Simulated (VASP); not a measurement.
# GdSe (Pm-3m) in VASP: a series of runs

One crystal, GdSe, is run at these levels: LDA+U; tasks: single point.

All numbers are computed with VASP 6.6.1; they aren't measurements. Logs are shortened: lines on timing, memory, paths and dates and some standing lists are left out, and cuts for length are marked.

### Step 1. Starting point

The structure is cubic, space group Pm-3m (No. 221). The conventional cell has a = 3.497 Å, b = 3.497 Å, c = 3.497 Å, α = 90.00°, β = 90.00°, γ = 90.00°. Gd (site symmetry m-3m) is surrounded by 8 Se at 3.03 Å. Around Se (site symmetry m-3m) lie 8 Gd at 3.03 Å.

The cell comes from a database or a generator and needn't be the stable form of this composition.

### Step 2. Single point, LDA+U, collinear spin, typed start

INCAR reads:

```
PREC = Accurate ; ENCUT = 520
EDIFF = 1E-6 ; ISMEAR = 0
SIGMA = 0.05 ; LREAL = F
LASPH = T ; NELM = 150
ALGO = Normal ; ISIF = 2
LWAVE = F ; LCHARG = F
ISPIN = 2 ; MAGMOM = 7 0
LORBIT = 11 ; LMAXMIX = 6
LDAU = T ; LDAUTYPE = 2
LDAUL = 3 -1 ; LDAUU = 4 0
LDAUJ = 0 0 ; LDAUPRINT = 1
GGA = CA ; NBANDS = 23
```

KPOINTS reads:

```
regular mesh
0
Gamma
  5 5 5
```

POSCAR reads:

```
GdSe
1.0
    3.4968744900      0.0000000000      0.0000000000
    0.0000000000      3.4968744900      0.0000000000
    0.0000000000      0.0000000000      3.4968744900
Gd Se
1 1
Direct
    0.0000000000      0.0000000000      0.0000000000
    0.5000000000      0.5000000000      0.5000000000
```

Potentials or basis: VASP PAW PBE potentials, release 64 (Gd, Se).

On the command line:

```sh
cat potpaw_PBE.64/Gd/POTCAR potpaw_PBE.64/Se/POTCAR > POTCAR
mpirun -np 1 vasp_std > vasp.out
```

OUTCAR:

```text
PREC = Accurate
   ENCUT = 520
   EDIFF = 1E-6
   ISMEAR = 0
   LREAL = F
   LASPH = T
   NELM = 150
   ISIF = 2
   ISPIN = 2
   LORBIT = 11
   GGA = CA

 ion  position               nearest neighbor table
   1  0.000  0.000  0.000-   2 3.03   2 3.03   2 3.03   2 3.03   2 3.03   2 3.03   2 3.03   2 3.03

   2  0.500  0.500  0.500-   1 3.03   1 3.03   1 3.03   1 3.03   1 3.03   1 3.03   1 3.03   1 3.03

  LATTYP: Found a simple cubic cell.
 ALAT       =     3.4968744900

  Lattice vectors:

 A1 = (   3.4968744900,   0.0000000000,   0.0000000000)
 A2 = (   0.0000000000,   3.4968744900,   0.0000000000)
 A3 = (   0.0000000000,   0.0000000000,   3.4968744900)

Analysis of symmetry for initial positions (statically):
=====================================================================
 Subroutine PRICEL returns:
 Original cell was already a primitive cell.

 Routine SETGRP: Setting up the symmetry group for a
 simple cubic supercell.

 Subroutine GETGRP returns: Found 48 space group operations
 (whereof 48 operations were pure point group operations)
 out of a pool of 48 trial point group operations.

The static configuration has the point symmetry O_h .

Analysis of symmetry for dynamics (positions and initial velocities):
=====================================================================
 Subroutine PRICEL returns:
 Original cell was already a primitive cell.

 Routine SETGRP: Setting up the symmetry group for a
 simple cubic supercell.

 Subroutine GETGRP returns: Found 48 space group operations
 (whereof 48 operations were pure point group operations)
 out of a pool of 48 trial point group operations.

The dynamic configuration has the point symmetry O_h .

Analysis of structural, dynamic, and magnetic symmetry:
=====================================================================
 Subroutine PRICEL returns:
 Original cell was already a primitive cell.

 Routine SETGRP: Setting up the symmetry group for a
 simple cubic supercell.

 Subroutine GETGRP returns: Found 48 space group operations
 (whereof 48 operations were pure point group operations)
 out of a pool of 48 trial point group operations.

The overall configuration has the point symmetry O_h .

 Subroutine INISYM returns: Found 48 space group operations
 (whereof 48 operations are pure point group operations),
 and found     1 'primitive' translations

----------------------------------------------------------------------------------------

                                     Primitive cell

  volume of cell :      42.7602

  direct lattice vectors                    reciprocal lattice vectors
     3.496874490  0.000000000  0.000000000     0.285969657  0.000000000  0.000000000
     0.000000000  3.496874490  0.000000000     0.000000000  0.285969657  0.000000000
     0.000000000  0.000000000  3.496874490     0.000000000  0.000000000  0.285969657

[... 110 lines left out ...]

atom =   1  type =  1  l = 3

 onsite density matrix

spin component  1

  0.9890  0.0000 -0.0002 -0.0000  0.0000 -0.0000  0.0000
  0.0000  0.9925  0.0000 -0.0000  0.0000  0.0000 -0.0000
 -0.0002  0.0000  0.9891 -0.0000  0.0000 -0.0000 -0.0000
 -0.0000 -0.0000 -0.0000  0.9889  0.0000 -0.0000 -0.0000
  0.0000  0.0000  0.0000  0.0000  0.9891  0.0000  0.0002
 -0.0000  0.0000 -0.0000 -0.0000  0.0000  0.9893 -0.0000
  0.0000 -0.0000 -0.0000 -0.0000  0.0002 -0.0000  0.9890

spin component  2

  0.0041 -0.0000  0.0007 -0.0000 -0.0000  0.0000  0.0000
 -0.0000  0.0169  0.0000 -0.0000  0.0000 -0.0000 -0.0000
  0.0007  0.0000  0.0037 -0.0000 -0.0000  0.0000  0.0000
 -0.0000 -0.0000 -0.0000  0.0046 -0.0000  0.0000  0.0000
 -0.0000  0.0000 -0.0000 -0.0000  0.0037 -0.0000 -0.0007
  0.0000 -0.0000  0.0000  0.0000 -0.0000  0.0032  0.0000
  0.0000 -0.0000  0.0000  0.0000 -0.0007  0.0000  0.0041

 occupancies and eigenvectors

  o =  0.0032  v =  0.0000  0.0000  0.0000  0.0000  0.0000  0.0000  0.0000 -0.0002  0.0000  0.0003  0.0000  0.0001 -1.0000  0.0001      0.0000  0.0000  0.0000  0.0000  0.0000  0.0000  0.0000  0.0000  0.0000  0.0000  0.0000  0.0000  0.0000  0.0000
  o =  0.0032  v =  0.0000  0.0000  0.0000  0.0000  0.0000  0.0000  0.0000  0.6124 -0.0000 -0.7906 -0.0000 -0.0000 -0.0004 -0.0000      0.0000  0.0000  0.0000  0.0000  0.0000  0.0000  0.0000  0.0000  0.0000  0.0000  0.0000  0.0000  0.0000  0.0000
  o =  0.0032  v =  0.0000  0.0000  0.0000  0.0000  0.0000  0.0000  0.0000  0.0000 -0.0000 -0.0000 -0.0000  0.7906  0.0001  0.6124      0.0000  0.0000  0.0000  0.0000  0.0000  0.0000  0.0000  0.0000  0.0000  0.0000  0.0000  0.0000  0.0000  0.0000
  o =  0.0046  v =  0.0000  0.0000  0.0000  0.0000  0.0000  0.0000  0.0000  0.7906  0.0000  0.6124  0.0005  0.0001  0.0000 -0.0001      0.0000  0.0000  0.0000  0.0000  0.0000  0.0000  0.0000  0.0000  0.0000  0.0000  0.0000  0.0000  0.0000  0.0000
  o =  0.0046  v =  0.0000  0.0000  0.0000  0.0000  0.0000  0.0000  0.0000  0.0004 -0.0000  0.0003 -1.0000 -0.0007 -0.0000  0.0009      0.0000  0.0000  0.0000  0.0000  0.0000  0.0000  0.0000  0.0000  0.0000  0.0000  0.0000  0.0000  0.0000  0.0000
  o =  0.0046  v =  0.0000  0.0000  0.0000  0.0000  0.0000  0.0000  0.0000 -0.0001  0.0000 -0.0001 -0.0011  0.6124 -0.0000 -0.7906      0.0000  0.0000  0.0000  0.0000  0.0000  0.0000  0.0000  0.0000  0.0000  0.0000  0.0000  0.0000  0.0000  0.0000
  o =  0.0169  v =  0.0000  0.0000  0.0000  0.0000  0.0000  0.0000  0.0000  0.0000 -1.0000  0.0000  0.0000  0.0000 -0.0000 -0.0000      0.0000  0.0000  0.0000  0.0000  0.0000  0.0000  0.0000  0.0000  0.0000  0.0000  0.0000  0.0000  0.0000  0.0000
  o =  0.9889  v =  0.0000 -0.0000  0.0000  0.9997 -0.0140 -0.0000  0.0181  0.0000  0.0000  0.0000  0.0000  0.0000  0.0000  0.0000      0.0000  0.0000  0.0000  0.0000  0.0000  0.0000  0.0000  0.0000  0.0000  0.0000  0.0000  0.0000  0.0000  0.0000
  o =  0.9889  v = -0.0000  0.0000 -0.0000 -0.0229 -0.6122 -0.0000  0.7904  0.0000  0.0000  0.0000  0.0000  0.0000  0.0000  0.0000      0.0000  0.0000  0.0000  0.0000  0.0000  0.0000  0.0000  0.0000  0.0000  0.0000  0.0000  0.0000  0.0000  0.0000
  o =  0.9889  v =  0.7906  0.0000  0.6124 -0.0000 -0.0000  0.0000  0.0000  0.0000  0.0000  0.0000  0.0000  0.0000  0.0000  0.0000      0.0000  0.0000  0.0000  0.0000  0.0000  0.0000  0.0000  0.0000  0.0000  0.0000  0.0000  0.0000  0.0000  0.0000
  o =  0.9893  v = -0.0001 -0.0000  0.0001 -0.0000  0.7898  0.0453  0.6117  0.0000  0.0000  0.0000  0.0000  0.0000  0.0000  0.0000      0.0000  0.0000  0.0000  0.0000  0.0000  0.0000  0.0000  0.0000  0.0000  0.0000  0.0000  0.0000  0.0000  0.0000
  o =  0.9893  v =  0.6124 -0.0000 -0.7906 -0.0000  0.0001 -0.0015  0.0001  0.0000  0.0000  0.0000  0.0000  0.0000  0.0000  0.0000      0.0000  0.0000  0.0000  0.0000  0.0000  0.0000  0.0000  0.0000  0.0000  0.0000  0.0000  0.0000  0.0000  0.0000
  o =  0.9893  v = -0.0009  0.0000  0.0012 -0.0000  0.0358 -0.9990  0.0277  0.0000  0.0000  0.0000  0.0000  0.0000  0.0000  0.0000      0.0000  0.0000  0.0000  0.0000  0.0000  0.0000  0.0000  0.0000  0.0000  0.0000  0.0000  0.0000  0.0000  0.0000
  o =  0.9925  v = -0.0000 -1.0000  0.0000 -0.0000 -0.0000  0.0000  0.0000  0.0000  0.0000  0.0000  0.0000  0.0000  0.0000  0.0000      0.0000  0.0000  0.0000  0.0000  0.0000  0.0000  0.0000  0.0000  0.0000  0.0000  0.0000  0.0000  0.0000  0.0000

 number of electron      23.9999992 magnetization       7.4417886

 Free energy of the ion-electron system (eV)
  ---------------------------------------------------
  ext. energy  EPLUGINS =         0.00000000
  ---------------------------------------------------
  free energy    TOTEN  =       -18.95318163 eV

  energy without entropy =      -18.95143492  energy(sigma->0) =      -18.95230828

 E-fermi :   5.9199     XC(G=0): -11.4550

 val. band max:        5.9019195751   @ k =   0.2000   0.0000   0.0000
 cond. band min:       6.0919799171   @ k =   0.4000   0.2000   0.2000
 fundamental gap:      0.1900603420
 Fermi energy:         5.9198532761

 spin component 1

 k-point     1 :       0.0000    0.0000    0.0000
  band No.  band energies     occupation
      1     -39.5027      1.00000
      2     -16.8555      1.00000
      3     -16.8555      1.00000
      4     -16.8555      1.00000
      5      -8.9429      1.00000
      6      -1.3257      1.00000
[... 249 lines left out ...]
     22      13.5377      0.00000
     23      13.5377      0.00000
 Fermi energy:         5.9198532761

 spin component 2

 k-point     1 :       0.0000    0.0000    0.0000
  band No.  band energies     occupation
      1     -36.5521      1.00000
      2     -14.6391      1.00000
      3     -14.6391      1.00000
      4     -14.6391      1.00000
      5      -8.8661      1.00000
      6       3.9404      1.00000
[... 249 lines left out ...]
     22      14.6098      0.00000
     23      14.6098      0.00000

------------------------ aborting loop because EDIFF is reached ----------------------------------------

  FORCE on cell =-STRESS in cart. coord.  units (eV):
  Direction    XX          YY          ZZ          XY          YZ          ZX
  --------------------------------------------------------------------------------------
  -------------------------------------------------------------------------------------
  Total        0.1372687      0.1372687      0.1372687      0.0000000     -0.0000000      0.0000000
  in kB        5.1433020      5.1433020      5.1433020      0.0000000     -0.0000000      0.0000000
  external PRESSURE =       5.1433020 kB  Pullay stress =       0.0000000 kB

 VOLUME and BASIS-vectors are now :
 -----------------------------------------------------------------------------
  energy-cutoff  :      520.00
  volume of cell :       42.76
      direct lattice vectors                 reciprocal lattice vectors
     3.496874490  0.000000000  0.000000000     0.285969657  0.000000000  0.000000000
     0.000000000  3.496874490  0.000000000     0.000000000  0.285969657  0.000000000
     0.000000000  0.000000000  3.496874490     0.000000000  0.000000000  0.285969657

 POSITION                                       TOTAL-FORCE (eV/Angst)
 -----------------------------------------------------------------------------------
      0.00000      0.00000      0.00000         0.000000      0.000000      0.000000
      1.74844      1.74844      1.74844         0.000000      0.000000      0.000000
 -----------------------------------------------------------------------------------
    total drift:                               -0.000000      0.000000     -0.000000

  FREE ENERGIE OF THE ION-ELECTRON SYSTEM (eV)
  ---------------------------------------------------
  free  energy   TOTEN  =       -18.9531816274 eV

  energy  without entropy=      -18.9514349237  energy(sigma->0) =      -18.95230828

 total charge

# of ion       s       p       d       f       tot
--------------------------------------------------
    1        2.030   5.558   0.667   6.961  15.216
    2        1.442   2.442   0.039   0.000   3.923
--------------------------------------------------
tot          3.472   8.000   0.706   6.961  19.139

 magnetization (x)

# of ion       s       p       d       f       tot
--------------------------------------------------
    1        0.008  -0.054   0.199   6.882   7.035
    2       -0.002  -0.042   0.009   0.000  -0.034
--------------------------------------------------
tot          0.006  -0.095   0.209   6.882   7.001
```

Wall time 12 s (1 thread of Intel Xeon 6975P-C (Granite Rapids), shared host); peak memory 0.16 GiB.

Results:

```yaml
Free_energy: -18.9532 eV
Pressure: 0.5 GPa
Band_gap_on_the_k_mesh: none (metal or under the smearing width)
Net_moment: 7.44 μB per cell
Site_moments: Gd +7.04; Se -0.03 μB
Valence_electrons_inside_the_program's_atomic_spheres: Gd 15.22; Se 3.92
```

Eigenvalues of the final occupation matrices:
```tsv
site	spin	trace	eigenvalues
site 1 f	1	6.93	0.99 0.99 0.99 0.99 0.99 0.99 0.99
site 1 f	2	0.04	0.00 0.00 0.00 0.00 0.00 0.00 0.02
```

Caveat: the PAW data sets were made with another functional, which shifts forces and pressure a little; spin-orbit coupling is left out, which moves the levels of the heavy elements; a cell with one magnetic atom can't hold antiferromagnetic order, which such compounds often take. The state reached can hang on the start; a lower one may exist.

### Step 3. Single point, LDA+U, collinear spin, twin_end start

INCAR reads:

```
PREC = Accurate ; ENCUT = 520
EDIFF = 1E-6 ; ISMEAR = 0
SIGMA = 0.05 ; LREAL = False
LASPH = True ; NELM = 150
ALGO = Normal ; ISIF = 2
LWAVE = False ; LCHARG = False
ISPIN = 2 ; MAGMOM = 7.31 -0.07
LORBIT = 11 ; NUPDOWN = 6.3
LMAXMIX = 6 ; LDAU = True
LDAUTYPE = 2 ; LDAUL = 3 -1
LDAUU = 4 0 ; LDAUJ = 0 0
LDAUPRINT = 1 ; GGA = CA
NBANDS = 23
```

KPOINTS is that of step 2.

POSCAR is that of step 2.

Potentials or basis: VASP PAW PBE potentials, release 64 (Gd, Se).

On the command line:

```sh
cat potpaw_PBE.64/Gd/POTCAR potpaw_PBE.64/Se/POTCAR > POTCAR
mpirun -np 1 vasp_std > vasp.out
```

It took 12 s on 1 thread of Intel Xeon 6975P-C (Granite Rapids), shared host; peak memory 0.16 GiB.

It converged, with:

- Free energy: -18.6066 eV
- Pressure: 1.2 GPa
- Net moment: 6.30 μB per cell
- Site moments: Gd +6.57; Se -0.04 μB
- Valence electrons inside the program's atomic spheres: Gd 15.22; Se 3.92

Eigenvalues of the final occupation matrices:
| site | spin | trace | eigenvalues |
| --- | --- | --- | --- |
| site 1 f | 1 | 6.93 | 0.99 0.99 0.99 0.99 0.99 0.99 0.99 |
| site 1 f | 2 | 0.08 | 0.00 0.00 0.00 0.02 0.02 0.02 0.02 |

Caveat: the PAW data sets were made with another functional, which shifts forces and pressure a little; spin-orbit coupling is left out, which moves the levels of the heavy elements; the total moment is fixed, so each spin has its own Fermi level; a cell with one magnetic atom can't hold antiferromagnetic order, which such compounds often take.
